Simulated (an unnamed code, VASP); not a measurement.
**Cross-check of PtSeS between VASP and the unnamed code**

Aim: how closely do two programs agree when they are given the same cell, functional and k mesh? The cell is taken from a series of runs on this material, whose earlier steps may have relaxed, scaled, displaced or heated it; both programs get it as it stands.

Program: the unnamed code. Level of theory: plane waves, with VASP 6.6.1 beside it; PBEsol. Results are calculated unless marked as measured.

## (1) Set-up

The cell holds 3 atoms: 1 Pt, 1 S and 1 Se. Cell: a = 3.616 Å, b = 3.752 Å, c = 30.000 Å, α = 90.0°, β = 90.0°, γ = 118.8°. Vacuum lies along c.

## (2) the unnamed code: zone-centre phonons, PBEsol, pair 1

The unnamed code runs on its PAW soft_1 files.

Second derivatives magnify differences that forces hide, and they need a tight electronic threshold.

Input file input.yaml:

```yaml
crystal:
  lattice:
    - [3.6159816608, 0.0, 0.0]
    - [-1.8079908304, 3.2881085768, 0.0]
    - [0.0, 0.0, 30.0]
  atoms:
    - { symbol: Pt, position: [-0.0006156674, -0.0012313349, 0.3335829903] }
    - { symbol: S, position: [0.3293796362, 0.6587592725, 0.3717991143] }
    - { symbol: Se, position: [0.6712360313, 0.3424720625, 0.2912845621] }
  periodic: [true, true, false]
kpoints:
  mp_grid: { grid: [9, 9, 1] }
hamiltonian:
  xc: pbesol
  pseudopotentials: { kind: paw, paw: { folder: soft_1 }, xc_functional: pbe }
scf:
  occupations: { method: fixed }
output:
  eigenvalues: true
phonons:
  method: dfpt
```

Run with:

```
$ dft run input.yaml --threads 4 --pin off --max-ram 16384MiB --backend cpu --events-out ev --progress --plain --runs-dir out
```

Numbers of over 12 decimals in the logs are rounded to 6 here.

Output:

```text
zone centre: on kpoints.mp_grid the ground state, and the responses unless they are solved on pairs of k-points, stand on 25 of the mesh's 81 k-points, reduced under 2 symmetry operations, with k and −k counted as one. Each operation leaves every solved displacement unchanged or reverses it
Engine: dft, aarch64-unknown-linux-gnu
Pseudopotentials: kind: paw
Pseudopotential: Pt, paw, valence charge 18, recommended cutoff 420 eV (normal), soft_1/Pt.paw
Pseudopotential: S, paw, valence charge 6, recommended cutoff 420 eV (normal), soft_1/S.paw
Pseudopotential: Se, paw, valence charge 16, recommended cutoff 420 eV (normal), soft_1/Se.paw
Functional definition: PBEsol
  exchange = pbesol_x
  correlation = pbesol_c
Crystal: 3 atoms, lattice volume = 356.692 Å³
Basis set: ecut = 420 eV, 6953 PW (Γ), exchange–correlation on 54×54×432 points (8 copies of the dense FFT grid, shifted against one another)
Bands: 24, of which v1, the nominal top of the filled ones, is band 20 counted from 1 (19 counted from 0)
Symmetry: 2 space group operations
k-points: 25 of 81 (time reversal used)
Non-local potential: Pt, projectors of the file, l = 0: 3, l = 1: 2, l = 2: 2, l = 3: 1
Non-local potential: S, projectors of the file, l = 0: 2, l = 1: 2, l = 2: 1
Non-local potential: Se, projectors of the file, l = 0: 2, l = 1: 2, l = 2: 3, l = 3: 1
PAW form: soft (Blöchl's): semilocal exchange-correlation on the pseudo side does not see the compensation charge
PAW frozen core: Pt, regenerated for the run's functional, and the local potential with it (the file was generated under x = pbe(κ = 0.804, μ = 0.219515), c = pbe(β = 0.066725))
PAW frozen core: S, regenerated for the run's functional, and the local potential with it (the file was generated under x = pbe(κ = 0.804, μ = 0.219515), c = pbe(β = 0.066725))
PAW frozen core: Se, regenerated for the run's functional, and the local potential with it (the file was generated under x = pbe(κ = 0.804, μ = 0.219515), c = pbe(β = 0.066725))
PAW one-centre angular grid: Pt, 590 points (default); XC on 64 Gauss nodes
PAW one-centre angular grid: S, 110 points (default); XC on 64 Gauss nodes
PAW one-centre angular grid: Se, 590 points (default); XC on 64 Gauss nodes
Initial density: superposition of atomic densities (neutral atoms: chi_scale 0, normalization atom)
Initial wavefunctions: pseudopotential atomic-orbital guess
Functional: x = pbesol(κ = 0.804, μ = 0.123457), c = pbesol(β = 0.046)
SCF iter   1: F=—  HF=-18696.665373 eV  |F-HF|=—  |Δ(HF+E_count)|=         —  Δρ=3.69e-2  dr2=5.83e0  ethr=3.10e-3  ⟨swp⟩=7.2  Hψ=3111  notcnv=0  defer=49
preconditioner: auto → Resta (q_TF=auto, 1.895 Å⁻¹)  ε∞=2.1  [insulator: Δε(μ)=1.546 eV  Ē_g=8.972 eV  n_scr=18 (ndim 8)  ℏωp=9.2 eV  f_vac=0.793  ε∞_Penn≈2.1  vacuum switching on, ρ_ref=5.8e-3 e/Å³]
SCF iter   2: F=—  HF=-18696.326862 eV  |F-HF|=—  |Δ(HF+E_count)|=   3.39e-1  Δρ=2.43e-2  dr2=4.38e0  ethr=3.10e-3  ⟨swp⟩=4.4  Hψ=1841  notcnv=0  defer=50
SCF iter   3: F=—  HF=-18695.564035 eV  |F-HF|=—  |Δ(HF+E_count)|=   7.63e-1  Δρ=8.69e-3  dr2=2.79e-1  ethr=3.10e-3  ⟨swp⟩=4.1  Hψ=1443  notcnv=0  defer=50
SCF iter   4: F=—  HF=-18695.592001 eV  |F-HF|=—  |Δ(HF+E_count)|=   2.80e-2  Δρ=6.37e-3  dr2=6.20e-1  ethr=6.98e-4  ⟨swp⟩=4.1  Hψ=1402  notcnv=0  defer=50
SCF iter   5: F=—  HF=-18695.543454 eV  |F-HF|=—  |Δ(HF+E_count)|=   4.85e-2  Δρ=2.80e-3  dr2=1.30e-1  ethr=6.98e-4  ⟨swp⟩=2.7  Hψ=781  notcnv=0  defer=50
SCF iter   6: F=—  HF=-18695.531104 eV  |F-HF|=—  |Δ(HF+E_count)|=   1.23e-2  Δρ=5.75e-4  dr2=5.01e-3  ethr=3.25e-4  ⟨swp⟩=2.7  Hψ=895  notcnv=0  defer=50
SCF iter   7: F=—  HF=-18695.531728 eV  |F-HF|=—  |Δ(HF+E_count)|=   6.24e-4  Δρ=3.00e-4  dr2=5.45e-4  ethr=1.25e-5  ⟨swp⟩=4.3  Hψ=1457  notcnv=0  defer=50
SCF iter   8: F=—  HF=-18695.531628 eV  |F-HF|=—  |Δ(HF+E_count)|=   1.00e-4  Δρ=1.28e-4  dr2=1.23e-4  ethr=1.36e-6  ⟨swp⟩=2.9  Hψ=1206  notcnv=0  defer=50
SCF iter   9: F=—  HF=-18695.531608 eV  |F-HF|=—  |Δ(HF+E_count)|=   2.00e-5  Δρ=2.43e-5  dr2=3.97e-6  ethr=3.07e-7  ⟨swp⟩=3.1  Hψ=1256  notcnv=0  defer=50
SCF iter  10: F=—  HF=-18695.531713 eV  |F-HF|=—  |Δ(HF+E_count)|=   1.06e-4  Δρ=4.33e-6  dr2=9.63e-8  ethr=9.92e-9  ⟨swp⟩=3.5  Hψ=1346  notcnv=0  defer=50
SCF iter  11: F=—  HF=-18695.531713 eV  |F-HF|=—  |Δ(HF+E_count)|=   3.81e-8  Δρ=2.50e-6  dr2=4.78e-8  ethr=2.41e-10  ⟨swp⟩=3.7  Hψ=1473  notcnv=0  defer=50
SCF iter  12: F=—  HF=-18695.531713 eV  |F-HF|=—  |Δ(HF+E_count)|=   4.72e-9  Δρ=1.16e-6  dr2=6.53e-9  ethr=1.19e-10  ⟨swp⟩=2.8  Hψ=943  notcnv=0  defer=50
SCF iter  13: F=—  HF=-18695.531713 eV  |F-HF|=—  |Δ(HF+E_count)|=  3.02e-10  Δρ=3.53e-7  dr2=3.10e-9  ethr=1.63e-11  ⟨swp⟩=3.0  Hψ=1281  notcnv=0  defer=50
SCF iter  14: F=-18695.531713 eV  HF=-18695.531713 eV  |F-HF|=1.16e-10  |Δ(HF+E_count)|=  4.40e-10  Δρ=1.40e-7  dr2=9.37e-11  ethr=1.00e-12  ⟨swp⟩=24.1  Hψ=6968  notcnv=0
SCF 1 converged in 14 iterations: F = -18695.531713 eV  dr2 = 9.37e-11
  greatest PAW one-centre occupation: 1.000 electrons in one spin orbital (limit 2), on the Pt atom at site 0 (counted from 0), in its partial waves of l = 0
DFPT response loops at Γ: preconditioner auto → none (the input reference at scf.mixing.eps_inf says where Resta's filter doesn't serve); β = 0.50; Broyden in place of MSR1
SCF converged after 14 iterations
Free energy (F): -18695.531713 eV
Harris-Foulkes:  -18695.531713 eV  (|F-HF|=1.16e-10)
Internal energy: -18695.531713 eV  (E = F + TS)
E sigma→0 (E₀):  -18695.531713 eV
Fermi energy:    -5.889202 eV
--- Per-component energies (eV) ---
  E_band       = -1334.092916
  E_kinetic    = 809.824947
  E_local      = -82391.956581  (includes V_loc(G=0)·N_el)
  E_nonlocal   = -111.270339
  E_hartree    = 40660.346339
  E_xc         = -402.233911
  E_vxc        = -441.995197  (∫ρ·V_xc dr)
  E_paw        = -12024.411167  (= ΣΔE_a)
  E_vpaw       = -519.389627  (= ΣTr[D̂ρ^β])
  E_aug_tail   = 0.000751  (compensation charges beyond the density's cutoff)
  E_ewald      = 34762.810815
  E_core_change = 1.357432  (= ΣΔE_core)
  E_smearing   = -0.000000  (= −TS)
  E_closure    = -0.000000  (closes the sum)
  Σ components = -18695.531713   (vs F -18695.531713, Δ=0.00e0)
--- Band table (eV; the first three rows and the last of 25) ---
  k-point 0: bands = [... 16 lower, -7.0514, -6.6435, -6.3773, -6.1461, -3.0016, -2.9757, -1.2413, -0.5266]
  k-point 1: bands = [... 16 lower, -7.6212, -6.5398, -6.1478, -6.1077, -3.7572, -3.1498, -0.8904, -0.1115]
  k-point 2: bands = [... 16 lower, -8.2089, -6.5404, -6.3669, -6.0781, -4.6155, -3.3460, -0.2547, 0.0051]
  k-point 24: bands = [... 16 lower, -8.1705, -7.7323, -7.3306, -6.1549, -4.3604, -3.6809, 0.0002, 0.9339]
--- Phonons (Γ-DFPT): 9 representative perturbations + reference, on 25 of 81 k-points (Σ response iterations 44) ---
  k mesh reduced under 2 symmetry operations, with k and −k counted as one. Each operation leaves every solved displacement unchanged or reverses it
  ASR residual: 6.245e-4 → 0.000e0 eV/Å²; symmetrization residual: 1.654e-5 eV/Å²
  ASR residual per site (eV/Å²): 6.25e-4 6.04e-5 1.55e-4
  Γ frequencies (cm⁻¹): 0.00 0.00 0.00 199.67 207.00 220.56 266.66 286.81 309.83
  non-analytic LO–TO correction: not included (Born effective charges unavailable; polar crystals: no LO–TO splitting at Γ)
```

The job ended after 71 s (4 threads of Arm Neoverse V2, shared host; peak memory 1.2 GiB).

(Part 1 of 3 ends here.)

[Lines on the potential files, build, host, timing and source positions are cut from VASP's logs without a mark.]

[Logs are printed without paths, hosts, clocks, repeated set-up lines and the standing remarks that a program may print on its own settings, such as how far it seeks lower states.]

[Hosts, paths, dates, database ids (printed as entryN), source tags and the programs' standing remarks are cut or masked in the printed files.]

[VASP runs that did not converge can be left out without a line of their own.]
